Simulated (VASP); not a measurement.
Data:

```
CELL_PARAMETERS angstrom
      2.85288     0.00000     0.00000
     -1.42644     2.47067     0.00000
      0.00000     0.00000     2.89511
ATOMIC_POSITIONS crystal
  N  0.00000 0.00000 0.00000
  W  0.33333 0.66667 0.50000
```

Method: r2SCAN+rVV10, VASP's PBE PAW potentials (set 64) (plane waves; VASP). Numerical set-up: 520 eV cut-off, 16×16×14 Γ-centred mesh, tetrahedra with Blöchl corrections, potentials N W_sv.

**Question.** Give the energies of bands 6 to 12 at the high-symmetry points, in eV from the Fermi level.

**Answer.** 
```
band      Γ       M      K       A      L       H
----  -----  ------  -----  ------  -----  ------
6     -6.72  -10.55  -9.80  -11.73  -9.57  -10.39
7     -6.43   -7.63  -7.77   -5.49  -8.38   -8.67
8     -6.43   -5.84  -7.56   -5.49  -7.64   -5.97
9     -4.91   -4.84  -1.91   -2.45  -2.53   -2.73
10     1.45    0.48  -1.52   -2.45   2.48    2.48
11     1.50    2.33  -0.10   -0.13   3.14    2.55
12     1.50    3.17   0.31    1.68   3.17    4.68
```

It has no gap at this level: it comes out as a metal or semimetal.

The structure comes from a measured WN entry (P-6m2) of the Crystallography Open Database, whose conditions weren't checked. It was relaxed first. The electron count is odd and the run is not spin-polarised, which forces a metal.
